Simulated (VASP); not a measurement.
```
Mg26Se27
1.0
    0.00000     8.98830     8.98830
    8.98830     0.00000     8.98830
    8.98830     8.98830     0.00000
Mg Se
26 27
Direct
  0.00000   0.00000   0.00000
  0.00000   0.00000   0.33333
  0.00000   0.00000   0.66667
  0.00000   0.33333   0.00000
  0.00000   0.33333   0.33333
  0.00000   0.33333   0.66667
  0.00000   0.66667   0.00000
  0.00000   0.66667   0.33333
  0.00000   0.66667   0.66667
  0.33333   0.00000   0.00000
  0.33333   0.00000   0.33333
  0.33333   0.00000   0.66667
  0.33333   0.33333   0.00000
  0.33333   0.33333   0.33333
  0.33333   0.66667   0.00000
  0.33333   0.66667   0.33333
  0.33333   0.66667   0.66667
  0.66667   0.00000   0.00000
  0.66667   0.00000   0.33333
  0.66667   0.00000   0.66667
  0.66667   0.33333   0.00000
  0.66667   0.33333   0.33333
  0.66667   0.33333   0.66667
  0.66667   0.66667   0.00000
  0.66667   0.66667   0.33333
  0.66667   0.66667   0.66667
  0.08333   0.08333   0.08333
  0.08333   0.08333   0.41667
  0.08333   0.08333   0.75000
  0.08333   0.41667   0.08333
  0.08333   0.41667   0.41667
  0.08367   0.41863   0.75332
  0.08333   0.75000   0.08333
  0.08333   0.75000   0.41667
  0.08333   0.75000   0.75000
  0.41667   0.08333   0.08333
  0.41667   0.08333   0.41667
  0.41910   0.08458   0.75252
  0.41667   0.41667   0.08333
  0.41499   0.42060   0.41510
  0.41372   0.41617   0.75496
  0.41667   0.75000   0.08333
  0.41667   0.75000   0.41667
  0.41667   0.75000   0.75000
  0.75000   0.08333   0.08333
  0.75000   0.08333   0.41667
  0.75000   0.08333   0.75000
  0.75000   0.41667   0.08333
  0.75000   0.41667   0.41667
  0.75000   0.41667   0.75000
  0.75000   0.75000   0.08333
  0.75000   0.75000   0.41667
  0.75000   0.75000   0.75000
```
Cell charge +1.

Method: PBE GGA, VASP's PBE PAW potentials (set 64) (plane waves; VASP 6.6.1). Run with PREC = Normal, LREAL = Auto, ISYM = 0, NELECT = 213.0, EDIFF = 1E-5, 400 eV cut-off, 1×1×1 Γ-centred mesh, Gaussian smearing of 0.050 eV, potentials Mg Se. The cell's moment is fixed (NUPDOWN = 1). The vacancy leaves three holes at this charge, so a high-spin state of 3 μB is also possible and may lie lower; this run doesn't test it.

The cell is charged, with a uniform compensating background. The supercell is sampled at Γ alone, which is coarse: total energies, pressure and levels can be off, energies of defects by several tenths of an eV. The run has a spin-polarised start.

Q: The ions are relaxed. Which structure does the run end with?

A: 
```
Mg26Se27
1.0
    0.00000     8.98830     8.98830
    8.98830     0.00000     8.98830
    8.98830     8.98830     0.00000
Mg Se
26 27
Direct
  0.99949   0.99957   0.00047
  0.00027   0.00036   0.33369
  0.00037   0.00053   0.66629
  0.00021   0.32992   0.00579
  0.99986   0.33262   0.33433
  0.99965   0.33083   0.66406
  0.99938   0.66701   0.00093
  0.99954   0.66707   0.33288
  0.99981   0.67273   0.66342
  0.32980   0.00047   0.00571
  0.33257   0.00011   0.33429
  0.33069   0.99975   0.66404
  0.32853   0.32869   0.01028
  0.33052   0.33083   0.33265
  0.33071   0.66769   0.00080
  0.32971   0.67266   0.33336
  0.32848   0.67655   0.66243
  0.66700   0.99947   0.00082
  0.66703   0.99964   0.33283
  0.67247   0.00007   0.66337
  0.66752   0.33078   0.00086
  0.67259   0.32982   0.33337
  0.67639   0.32871   0.66245
  0.66721   0.66744   0.00074
  0.66719   0.66751   0.33271
  0.66735   0.66743   0.66407
  0.08236   0.08248   0.08461
  0.08328   0.08334   0.41710
  0.08278   0.08292   0.75057
  0.08168   0.41709   0.08484
  0.08256   0.41725   0.41607
  0.05873   0.42508   0.75822
  0.08282   0.75020   0.08350
  0.08231   0.75109   0.41593
  0.08158   0.75114   0.75102
  0.41707   0.08181   0.08481
  0.41716   0.08284   0.41605
  0.42469   0.05930   0.75803
  0.41790   0.41801   0.08166
  0.42500   0.42507   0.39153
  0.42923   0.42936   0.76326
  0.41747   0.74941   0.08232
  0.41713   0.75065   0.41564
  0.41762   0.74870   0.75093
  0.75012   0.08291   0.08346
  0.75107   0.08245   0.41585
  0.75092   0.08191   0.75084
  0.74924   0.41763   0.08229
  0.75040   0.41742   0.41564
  0.74862   0.41774   0.75105
  0.75003   0.75016   0.08334
  0.75011   0.75025   0.41620
  0.74857   0.74879   0.75120
```
Cell charge +1. The cell ends with the imposed 1.00 μB, mostly on the Se atoms next to the vacancy (about 0.28 μB each), and on the first 30 sites 0.00 0.00 0.00 0.00 0.00 0.00 0.00 0.00 0.00 0.00 0.00 0.00 0.00 0.00 0.00 0.00 0.00 0.00 0.00 0.00 0.00 0.00 0.00 0.00 0.00 0.00 0.00 0.00 0.00 0.00 μB.

Q: How much energy does the relaxation gain?

A: The energy (σ→0) changes by -5.5 meV/atom, in 13 ionic steps.

The cell is a supercell with a defect, built from a database entry that may be metastable or hypothetical: vac_Mg, charge +1.
